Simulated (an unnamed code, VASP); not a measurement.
# TiSeS: VASP beside the unnamed code

Aim: how closely do two programs agree when they are given the same cell, functional and k mesh? Of the first pair: The structure shown is the start of the unnamed-code relaxation below; VASP solves that cell, so the two are compared at the walk's first step.

Main program and level: unnamed code; plane waves, with VASP 6.6.1 beside it; PBEsol.

## Step 1: The starting structure

The cell holds 3 atoms: 1 Ti, 1 S and 1 Se. Cell: a = 3.500 Å, b = 3.500 Å, c = 30.000 Å, α = 90.0°, β = 90.0°, γ = 120.0°. Vacuum lies along c. The height across the vacuum is the one that the program set for its solve, not the one typed.

## Step 2: unnamed code: relaxation, PBEsol

The unnamed code runs on its PAW soft_1 files.

The two programs are compared at the cell with which this relaxation starts, whose forces are those of its first step.

The input, input.yaml:

```yaml
crystal:
  lattice:
    - [3.5, 0.0, 0.0]
    - [-1.75, 3.03109, 0.0]
    - [0.0, 0.0, 20.0]
  atoms:
    - { symbol: Ti, position: [0.0, 0.0, 0.5] }
    - { symbol: S, position: [0.333333, 0.666667, 0.575] }
    - { symbol: Se, position: [0.666667, 0.333333, 0.42] }
  periodic: [true, true, false]
kpoints:
  mp_grid: { grid: [6, 6, 1] }
hamiltonian:
  xc: pbesol
  pseudopotentials: { kind: paw, paw: { folder: soft_1 }, xc_functional: pbe }
scf:
  occupations: { method: gaussian, width: 0.1 }
output:
  forces: true
  stress: true
  eigenvalues: true
relax:
  adjacent_minimum: "off"
  f_tol: 0.05
  max_steps: 80
  cell: { stress_2d_tol: 0.02 }
```

Launch:

```
$ dft run input.yaml --threads 8 --pin off --max-ram 16384MiB --backend cpu --events-out ev --progress --plain --runs-dir out
```

Numbers of over 12 decimals in the logs are rounded to 6 here.

The log of the run:

```text
Warning: crystal.periodic: the lattice vector that does not repeat stood 0.000° off the slab's normal, 20.000 Å along it as the deck builds it. The run solves the slab on a vector along the normal, 30.000 Å long, with every atom where it was (on the deck's vector they left 16.90 Å outside them, and the widest stretch free of ions among them is 1.60 Å). A fractional position that the run reports is one of the run's ce [...]
Warning: the atoms were moved onto the symmetric positions of the space group found under crystal.symmetry.tolerance 1.0e-5 (fractional; no operation is sought that the atoms, as they stand in a round, miss by more than twice it, and no atom is moved by as much as it), and the run uses the moved positions. Before a round's move an operation carried an atom to 3.50e-6 Å from where it should land, the largest such dist [...]
The last accepted step is kept in <dir> (removed where the run ends without a failure and the disk answers)
[...]
SCF iter   7: F=-8786.699784 eV  HF=-8786.699784 eV  |F-HF|=2.00e-7  |Δ(HF+E_count)|=   8.21e-7  Δρ=3.11e-6  dr2=2.61e-8  ethr=8.82e-10  ⟨swp⟩=10.3  Hψ=849  notcnv=0
SCF 3 converged in 7 iterations: F = -8786.699784 eV  dr2 = 2.61e-8
relax step   3: F+E_penalty+E_count = -8786.69978447 eV  Δ(F+E_penalty+E_count) = -4.211e-2 eV  max|allowed force component| = 3.414e-2 eV/Å  Δτ_max = 0.0703 Å  P = -0.122 N/m  Ω = 301.788 Å³  energy of the carried Pulay correction = +4.515e-4 eV  fix = [c, alpha, beta]  reactions: c -0.000 N/m  (7 SCF iters, dr2 threshold 3.00e-7 eV, accepted)
[...]
relax step   4: F+E_penalty+E_count = -8786.69990888 eV  Δ(F+E_penalty+E_count) = -1.244e-4 eV  max|allowed force component| = 7.725e-3 eV/Å  Δτ_max = 0.0018 Å  P = +0.022 N/m  Ω = 301.071 Å³  energy of the carried Pulay correction = +4.717e-4 eV  fix = [c, alpha, beta]  reactions: c +0.000 N/m  (6 SCF iters, dr2 threshold 2.15e-8 eV, accepted)
[...]
relax step   5: F+E_penalty+E_count = -8786.69990990 eV  Δ(F+E_penalty+E_count) = -1.023e-6 eV  max|allowed force component| = 4.172e-4 eV/Å  Δτ_max = 0.0003 Å  P = -0.001 N/m  Ω = 301.174 Å³  energy of the carried Pulay correction = +4.688e-4 eV  fix = [c, alpha, beta]  reactions: c -0.000 N/m  (6 SCF iters, dr2 threshold 6.97e-10 eV, accepted)
[...]
relax step   6: F+E_penalty+E_count = -8786.69934223 eV  Δ(F+E_penalty+E_count) = +5.677e-4 eV  max|allowed force component| = 3.776e-4 eV/Å  Δτ_max = 0.0000 Å  P = +0.004 N/m  Ω = 301.174 Å³  fix = [c, alpha, beta]  reactions: c +0.000 N/m  stress off target by 3.77e-3 N/m on what of the cell is left free  SCF on the basis re-selected at this cell (its energy is not comparable with the rows above)  (8 SCF iters)
basis re-selected at this cell: Δ(F+E_penalty+E_count) = +5.677e-4 eV, ΔP = +0.005 N/m vs the last step (what re-selecting the basis moved, of the pressure what is left beyond the Pulay correction that the steps carried, after the strain that the cell walked since its last selection, with what the two solves' SCF thresholds leave and, on support functions, any second-order correction that the steps lacked; it is no m [...]
SCF converged after 8 iterations
Free energy (F): -8786.699342 eV
Harris-Foulkes:  -8786.699342 eV  (|F-HF|=2.91e-11)
Internal energy: -8786.693458 eV  (E = F + TS)
E sigma→0 (E₀):  -8786.696400 eV
Entropy (-TS):   -0.005884 eV (-1.961 meV/atom)
Fermi energy:    -5.466095 eV
--- Per-component energies (eV) ---
  E_band       = -1058.880946
  E_kinetic    = 496.335427
  E_local      = -67075.765766  (includes V_loc(G=0)·N_el)
  E_nonlocal   = -257.202272
  E_hartree    = 33233.464154
  E_xc         = -288.296788
  E_vxc        = -318.448115  (∫ρ·V_xc dr)
  E_paw        = -3694.831942  (= ΣΔE_a)
  E_vpaw       = -370.728124  (= ΣTr[D̂ρ^β])
  E_aug_tail   = -0.000429  (compensation charges beyond the density's cutoff)
  E_ewald      = 28798.394371
  E_core_change = 1.209786  (= ΣΔE_core)
  E_smearing   = -0.005884  (= −TS)
  E_closure    = 0.000000  (closes the sum)
  Σ components = -8786.699342   (vs F -8786.699342, Δ=0.00e0)
--- Forces (eV/Å), atoms counted from 1 ---
  atom   1  Ti     0.00000000    -0.00000000    -0.00037768
  atom   2  S      0.00000000    -0.00000000     0.00033644
  atom   3  Se     0.00000000     0.00000000     0.00004104
  max |Σ_I F_I| component: 2.07e-7 eV/Å
--- 2D stress c σ (N/m, compression-positive) ---
        0.003773       0.000000       0.000000
        0.000000       0.003773      -0.000000
        0.000000      -0.000000       0.000000
  P = ½ c Tr σ = 0.0038 N/m
--- Band table (eV; the first three rows and the last of 7) ---
  k-point 0: bands = ["-62.7140", "-52.7140", "-52.7140", "-52.6771", "-52.6771", "-52.6610", "-39.0696", "-39.0297", "-39.0297", "-19.3132", "-18.2084", "-10.2694", "-8.0959", "-8.0959", "-7.1270", "-4.9743", "-4.9743", "-4.9265", "-4.9265", "-4.4597", "-1.7036"]
  k-point 1: bands = ["-62.7108", "-52.7139", "-52.7133", "-52.6772", "-52.6771", "-52.6607", "-39.0655", "-39.0612", "-39.0375", "-18.9880", "-18.0730", "-9.8955", "-8.9425", "-8.0324", "-7.1192", "-6.5763", "-5.9873", "-4.9063", "-4.0363", "-3.9427", "-2.5548"]
  k-point 2: bands = ["-62.7045", "-52.7138", "-52.7119", "-52.6776", "-52.6773", "-52.6600", "-39.1333", "-39.0531", "-39.0474", "-18.2173", "-17.7723", "-10.0172", "-9.3990", "-8.8136", "-8.0689", "-7.0575", "-6.4672", "-5.3277", "-3.8559", "-3.6671", "-2.1083"]
  k-point 6: bands = ["-62.6997", "-52.7123", "-52.7122", "-52.6779", "-52.6774", "-52.6595", "-39.1274", "-39.1220", "-39.0365", "-17.5640", "-17.4526", "-9.8921", "-9.6508", "-9.6167", "-8.3264", "-7.9679", "-7.8342", "-4.2171", "-3.9366", "-3.8455", "-2.3644"]
--- Relaxed structure (5 steps of the walk, 5 accepted, 1 SCFs on fresh bases) ---
  F+E_penalty+E_count = -8786.69934223 eV   max|allowed force component| = 3.776e-4 eV/Å   (the final SCF, on the basis selected at the relaxed cell)
  cell:  # Å, volume = 301.1739 Å³
    - [3.404731, 0.0, 0]
    - [-1.702365, 2.948583, 0]
    - [0, 0, 30.0]
  atoms:
    - { symbol: Ti, position: [2.1782715435791476e-18, 0, 0.335316] }
    - { symbol: S, position: [0.333333, 0.666667, 0.380284] }
    - { symbol: Se, position: [0.666667, 0.333333, 0.281067] }
```

Wall time 5.2 s (8 threads of Intel Xeon Platinum 8581C at 2.10GHz (Emerald Rapids), shared host); peak memory 0.74 GiB.

Reading the cycles: dr2 is the Hartree energy of the density residual (eV), the measure of convergence; HF is the Harris–Foulkes estimate of the energy, which meets the free energy F at convergence.

## Step 3: VASP: single point, PBEsol, start cell, pair 1

The same cell, functional, mesh and smearing now go to VASP, with its own data sets.

Lines of VASP's logs that name or quote its potential files are left out.

The input, INCAR:

```
SYSTEM = TiSeS
PREC = Accurate
ENCUT = 400
EDIFF = 1E-06
NELM = 120
ISMEAR = 0
SIGMA = 0.1
LREAL = .FALSE.
ALGO = Normal
GGA = PS
NBANDS = 18
LASPH = .TRUE.
LORBIT = 11
LWAVE = .FALSE.
LCHARG = .FALSE.
ISIF = 2
LDIPOL = .TRUE.
IDIPOL = 3
DIPOL = 0.5 0.5 0.332
LVHAR = .TRUE.
GGA_COMPAT = .FALSE.
NELMDL = -8
KPAR = 2
```

The input, POSCAR:

```
TiSeS
1.0
    3.5000010000      0.0000000000      0.0000000000
   -1.7500000000      3.0310890000      0.0000000000
    0.0000000000      0.0000000000     30.0000000000
Ti S Se
1 1 1
Direct
    0.0000000000      0.0000000000      0.3333333333
    0.3333333333      0.6666666667      0.3833333333
    0.6666666667      0.3333333333      0.2800000000
```

The input, KPOINTS:

```
Automatic mesh
0
Gamma
6 6 1
0 0 0
```

Potentials, in the order of the species: Ti_sv, S and Se (PBE family, release 64).

Launch:

```
$ mpirun -np 2 vasp_std
```

The log of the run:

```text
[banner, memory and clock lines left out]
running    2 mpi-ranks, on    1 nodes
 distrk:  each k-point on    1 cores,    2 groups
 distr:  one band on    1 cores,    1 groups

 POSCAR found type information on POSCAR TiS Se
 POSCAR found :  3 types and       3 ions
|                                                                             |
|               ----> ADVICE to this user running VASP <----                  |
|                                                                             |
|     You enforced a specific xc type in the INCAR file but a different       |
|     [... a line on the potential file left out ...]
|     I HOPE YOU KNOW WHAT YOU ARE DOING!                                     |
|                                                                             |

 LDA part: xc-table for (Slater+PW92), standard interpolation
 POSCAR, INCAR and KPOINTS ok, starting setup
 FFT: planning ... GRIDC
 FFT: planning ... GRID_SOFT
 FFT: planning ... GRID
 WAVECAR not read
 entering main loop
       N       E                     dE             d eps       ncg     rms          rms(c)
DAV:   1     0.154258438059E+03    0.15426E+03   -0.95216E+03   316   0.817E+02
DAV:   2     0.493097172717E+00   -0.15377E+03   -0.15096E+03   344   0.228E+02
DAV:   3    -0.227402048773E+02   -0.23233E+02   -0.23084E+02   444   0.795E+01
DAV:   4    -0.237531943227E+02   -0.10130E+01   -0.10107E+01   360   0.161E+01
DAV:   5    -0.238328528828E+02   -0.79659E-01   -0.79643E-01   396   0.344E+00
DAV:   6    -0.238335205698E+02   -0.66769E-03   -0.66762E-03   360   0.437E-01
DAV:   7    -0.238335428561E+02   -0.22286E-04   -0.22286E-04   392   0.659E-02
DAV:   8    -0.238335430750E+02   -0.21891E-06   -0.21895E-06   360   0.758E-03    0.129E+01
DAV:   9    -0.217364940879E+02    0.20970E+01   -0.35291E+01   308   0.457E+01    0.129E+01
DAV:  10    -0.206924796508E+02    0.10440E+01   -0.31588E+01   348   0.373E+01    0.609E+00
DAV:  11    -0.200724441359E+02    0.62004E+00   -0.40495E+00   288   0.161E+01    0.196E+00
DAV:  12    -0.200687425812E+02    0.37016E-02   -0.12707E-01   310   0.268E+00    0.145E+00
DAV:  13    -0.200399395348E+02    0.28803E-01   -0.13421E-01   344   0.260E+00    0.427E-01
DAV:  14    -0.200410327341E+02   -0.10932E-02   -0.96340E-03   278   0.826E-01    0.377E-01
[...]
DAV:  21    -0.200391146295E+02   -0.11521E-03   -0.10960E-05   294   0.217E-02    0.508E-03
DAV:  22    -0.200391501986E+02   -0.35569E-04   -0.11560E-06   268   0.617E-03    0.417E-03
DAV:  23    -0.200391868254E+02   -0.36627E-04   -0.16581E-06   252   0.736E-03    0.121E-03
DAV:  24    -0.200392029056E+02   -0.16080E-04   -0.92743E-07   260   0.321E-03    0.116E-03
DAV:  25    -0.200392147824E+02   -0.11877E-04   -0.30387E-07   208   0.196E-03    0.112E-03
DAV:  26    -0.200392193738E+02   -0.45914E-05   -0.18284E-07   208   0.277E-03    0.620E-04
DAV:  27    -0.200392239563E+02   -0.45824E-05   -0.19745E-07   214   0.195E-03    0.380E-04
DAV:  28    -0.200392246360E+02   -0.67971E-06   -0.17953E-08   168   0.865E-04
   1 F= -.20039225E+02 E0= -.20036216E+02  d E =-.601674E-02
```

Hardware: 2 MPI ranks of Intel Xeon Platinum 8259CL at 2.50GHz (Skylake/Cascade Lake), shared host.

OUTCAR, selected parts (step 3):

```text
ion  position               nearest neighbor table
   1  0.000  0.000  0.333-   2 2.52   2 2.52   2 2.52   3 2.58   3 2.58   3 2.58
   2  0.333  0.667  0.383-   1 2.52   1 2.52   1 2.52
   3  0.667  0.333  0.280-   1 2.58   1 2.58   1 2.58

  LATTYP: Found a hexagonal cell.
 ALAT       =     3.5000010000
 C/A-ratio  =     8.5714261224

 Subroutine GETGRP returns: Found  6 space group operations
 (whereof  6 operations were pure point group operations)

The static configuration has the point symmetry C_3v.

 Found      7 irreducible k-points:

   k-points           NKPTS =      7   k-points in BZ     NKDIM =      7   number of bands    NBANDS=     18

   dimension x,y,z NGX =    24 NGY =   24 NGZ =  196
   dimension x,y,z NGXF=    48 NGYF=   48 NGZF=  392

   ENCUT  =  400.0 eV  29.40 Ry    5.42 a.u.   5.71  5.71 48.92*2*pi/ulx,y,z

   NELECT =      24.0000    total number of electrons

 k-points in reciprocal lattice and weights: Automatic mesh
   0.00000000  0.00000000  0.00000000       0.028
   0.16666667  0.00000000  0.00000000       0.167
   0.33333333  0.00000000  0.00000000       0.167
   0.50000000 -0.00000000  0.00000000       0.083
   0.16666667  0.16666667  0.00000000       0.167
   0.33333333  0.16666667  0.00000000       0.333
   0.33333333  0.33333333  0.00000000       0.056

 dipolmoment           0.000000      0.000000      0.027173 electrons x Angstroem

 average (electrostatic) potential at core
       1 -85.1795       2 -94.6766       3 -61.3218

 E-fermi :  -3.6129

 k-point     1 :       0.0000    0.0000    0.0000
  band No.  band energies     occupation
    ...
      6     -15.9459      2.00000
      7      -7.9861      2.00000
      8      -5.7748      2.00000
      9      -5.7748      2.00000
     10      -5.0549      2.00000
     11      -3.2721      0.00000
     12      -3.2721      0.00000
     13      -3.1086      0.00000
     14      -3.1086      0.00000
     15      -2.7878      0.00000
    ...

 k-point     2 :       0.1667    0.0000    0.0000
  band No.  band energies     occupation
    ...
      8      -6.5772      2.00000
      9      -5.7186      2.00000
     10      -5.1780      2.00000
     11      -4.6063      2.00000
     12      -4.1563      2.00000
     13      -3.1125      0.00000
     14      -2.3629      0.00000
     15      -2.2666      0.00000
     16      -1.0374      0.00000
     17      -0.4528      0.00000
    ...

 k-point     3 :       0.3333    0.0000    0.0000
  band No.  band energies     occupation
    ...
      8      -7.2354      2.00000
      9      -6.6181      2.00000
     10      -5.7749      2.00000
     11      -5.0881      2.00000
     12      -4.6220      2.00000
     13      -3.4774      0.05534
     14      -2.1836      0.00000
     15      -1.9677      0.00000
     16      -0.6316      0.00000
     17      -0.4342      0.00000
    ...

  Total       -2.9590053     -2.9590037     -3.1280391     -0.0000005      0.0000000      0.0000000
  in kB      -14.8959500    -14.8959424    -15.7468844     -0.0000025      0.0000000      0.0000000
  external PRESSURE =     -15.1795923 kB  Pullay stress =       0.0000000 kB

  energy-cutoff  :      400.00
  volume of cell :      318.26
      direct lattice vectors                 reciprocal lattice vectors
     3.500001000  0.000000000  0.000000000     0.285714204  0.164957168  0.000000000
    -1.750000000  3.031089000  0.000000000     0.000000000  0.329914430  0.000000000
     0.000000000  0.000000000 30.000000000     0.000000000  0.000000000  0.033333333

 POSITION                                       TOTAL-FORCE (eV/Angst)
 -----------------------------------------------------------------------------------
      0.00000      0.00000     10.00000        -0.000000      0.000000      1.119513
      0.00000      2.02073     11.50000         0.000000      0.000000     -1.560159
      1.75000      1.01036      8.40000         0.000000      0.000000      0.440646
 -----------------------------------------------------------------------------------
    total drift:                                0.000001      0.000001     -0.000358

  FREE ENERGIE OF THE ION-ELECTRON SYSTEM (eV)
  ---------------------------------------------------
  free  energy   TOTEN  =       -20.0392246360 eV

  energy  without entropy=      -20.0332078915  energy(sigma->0) =      -20.03621626

 vacuum level on the upper side and lower side of the slab         2.277         1.814

 total charge
# of ion       s       p       d       tot
------------------------------------------
    1        2.174   6.154   1.766  10.095
    2        1.351   2.301   0.000   3.652
    3        1.475   2.333   0.032   3.839
--------------------------------------------------
tot          5.000  10.788   1.798  17.586

[... 3 further parts left out ...]
```

This run has no spin polarisation, so a moment on Ti, if there is one, isn't seen.

## Step 4: Comparison

Known differences besides the potentials themselves: the unnamed code cuts the interaction across the vacuum, VASP repeats the sheet with a dipole correction (LDIPOL); the data sets hold 34 valence electrons in the unnamed code (on its PAW soft_1 files) and 24 in VASP; the unnamed code makes its cores anew for this functional, VASP keeps those of its PBE data sets; the unnamed code takes its cutoff from its data sets, VASP runs at 400 eV. Total energies have different zeros and are not compared.

Forces (eV/Å; atoms numbered as in POSCAR):

```
atom       unnamed x, y, z          VASP x, y, z
 Ti1   0.000, 0.000, 1.111   0.000, 0.000, 1.120
  S2  0.000, 0.000, -1.581  0.000, 0.000, -1.560
 Se3   0.000, 0.000, 0.471   0.000, 0.000, 0.441
```

The forces differ by 13 meV/Å r.m.s., which is 1.9 % of the r.m.s. force of 0.657 eV/Å (both taken over all components). Where the cell holds vacuum, a pressure given here is an average over it and none of the material.

## Step 5: unnamed code: relaxation, PBEsol

This run makes the geometry at which the two programs are then compared.

The structure compared here is the end of the unnamed-code relaxation.

This is the run of step 2 again, met here at its other cell.

## Step 6: VASP: single point, PBEsol, relaxed cell, pair 2

The same cell, functional, mesh and smearing now go to VASP, with its own data sets.

INCAR is that of step 3.

The input, POSCAR:

```
TiSeS
1.0
    3.4047305660      0.0000000000      0.0000000000
   -1.7023652830      2.9485831632      0.0000000000
    0.0000000000      0.0000000000     30.0000000000
Ti S Se
1 1 1
Direct
    0.0000000000      0.0000000000      0.3353156786
    0.3333333333      0.6666666667      0.3802843830
    0.6666666667      0.3333333333      0.2810666051
```

KPOINTS is that of step 3.

Launch:

```
$ mpirun -np 2 vasp_std
```

The log of the run:

```text
[banner, memory and clock lines left out]
running    2 mpi-ranks, on    1 nodes
[...]
[... a notice as in an earlier step ...]

 LDA part: xc-table for (Slater+PW92), standard interpolation
 POSCAR, INCAR and KPOINTS ok, starting setup
[...]
entering main loop
       N       E                     dE             d eps       ncg     rms          rms(c)
DAV:   1     0.155537583242E+03    0.15554E+03   -0.97121E+03   316   0.839E+02
DAV:   2    -0.228920578569E+01   -0.15783E+03   -0.15504E+03   372   0.231E+02
DAV:   3    -0.225616937951E+02   -0.20272E+02   -0.20149E+02   420   0.771E+01
DAV:   4    -0.234397895829E+02   -0.87810E+00   -0.87653E+00   358   0.155E+01
[...]
DAV:  28    -0.202397750062E+02   -0.16600E-05   -0.32317E-08   200   0.907E-04    0.242E-04
DAV:  29    -0.202397761772E+02   -0.11710E-05   -0.27912E-08   194   0.570E-04    0.161E-04
DAV:  30    -0.202397766042E+02   -0.42701E-06   -0.52016E-09   166   0.369E-04
   1 F= -.20239777E+02 E0= -.20236838E+02  d E =-.587680E-02
```

OUTCAR, selected parts (step 6):

```text
  Total       -0.0200646     -0.0200646     -0.0064420      0.0000000     -0.0000000      0.0000000
  in kB       -0.1067391     -0.1067391     -0.0342700      0.0000000     -0.0000000      0.0000000
  external PRESSURE =      -0.0825827 kB  Pullay stress =       0.0000000 kB

 POSITION                                       TOTAL-FORCE (eV/Angst)
 -----------------------------------------------------------------------------------
      0.00000      0.00000     10.05947         0.000000     -0.000000      0.004141
     -0.00000      1.96572     11.40853        -0.000000      0.000000      0.027074
      1.70237      0.98286      8.43200         0.000000     -0.000000     -0.031214
 -----------------------------------------------------------------------------------
    total drift:                               -0.000000     -0.000000      0.000389

  FREE ENERGIE OF THE ION-ELECTRON SYSTEM (eV)
  ---------------------------------------------------
  free  energy   TOTEN  =       -20.2397766042 eV

  energy  without entropy=      -20.2338998069  energy(sigma->0) =      -20.23683821

[... 1 part as in an earlier step ...]

[... 2 further parts left out ...]
[key lines of the parts left out:]
E-fermi :  -3.3339
```

The run ends at a pressure of -0.01 GPa, with forces up to 0.031 eV/Å.

## Step 7: Differences

What differs besides the data sets and the points named for the pairs above, as far as they apply: the data sets hold 34 valence electrons in the unnamed code (on its PAW soft_1 files) and 24 in VASP. Total energies have different zeros and are not compared.

The largest component of a force difference here is 31 meV/Å. Where the cell holds vacuum, a pressure given here is an average over it and none of the material.

## Step 8: Other set-ups

Further runs change the set-up of one program: the unnamed code's method, potentials or start, or VASP's data sets, cutoff or form of LDA. The table gives that difference for each run.

```
                                                              run  r.m.s. force difference (meV/Å)
                                                         as above                               14
VASP with the data sets Ti, S and Se_sv_GW and a cutoff of 620 eV                               30
```

(Continued in part 2 of 2.)

[Lines on the potential files, build, host, timing and source positions are cut from VASP's logs without a mark.]

[Logs are printed without paths, hosts, clocks, repeated set-up lines and the standing remarks that a program may print on its own settings, such as how far it seeks lower states.]

[Hosts, paths, dates, database ids (printed as entryN), source tags and the programs' standing remarks are cut or masked in the printed files.]

[VASP runs that did not converge can be left out without a line of their own.]
